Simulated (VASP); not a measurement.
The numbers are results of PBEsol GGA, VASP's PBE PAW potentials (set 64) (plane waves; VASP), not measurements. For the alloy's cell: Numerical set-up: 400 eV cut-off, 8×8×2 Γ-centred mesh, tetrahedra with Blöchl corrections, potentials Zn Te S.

```
end member          E (eV/atom)  V (Å³/atom)  gap (eV)
------------------  -----------  -----------  --------
ZnS (zinc blende)       -3.7936        19.20      2.09
ZnTe (zinc blende)      -2.9576        27.88      1.24
```

An ordered cell with a fraction 0.25 of the second end member relaxes to

```xyz
8
Lattice="0.0000 2.7686 2.7686 2.7686 0.0000 2.7686 11.0798 11.0798 -0.0053" Properties=species:S:1:pos:R:3 pbc="T T T"
Zn    10.9155    10.9155     0.1589
Zn     5.6892     5.6892     5.3853
Zn     8.3597     8.3597     5.4835
Zn     8.2623     8.2623     0.0435
Te     1.4116     1.4116     1.3570
S      4.2484     4.2484     1.2888
S      6.9188     6.9188     1.3871
S      9.5894     9.5894     1.4851
```

Unless said otherwise, spin-orbit coupling is left out, though it shifts the bands of the heavy elements here.

Problem. Estimate the mixing energy, the deviation from a linear volume and the gap.

Solution. Its energy is -3.5255 eV/atom, so the mixing energy is 59 meV/atom. The volume of 21.24 Å³/atom lies -0.6 % from the linear mean. The gap is 0.19 eV against a linear mean of 1.88 eV, a bowing parameter of 9.0 eV for this ordering.
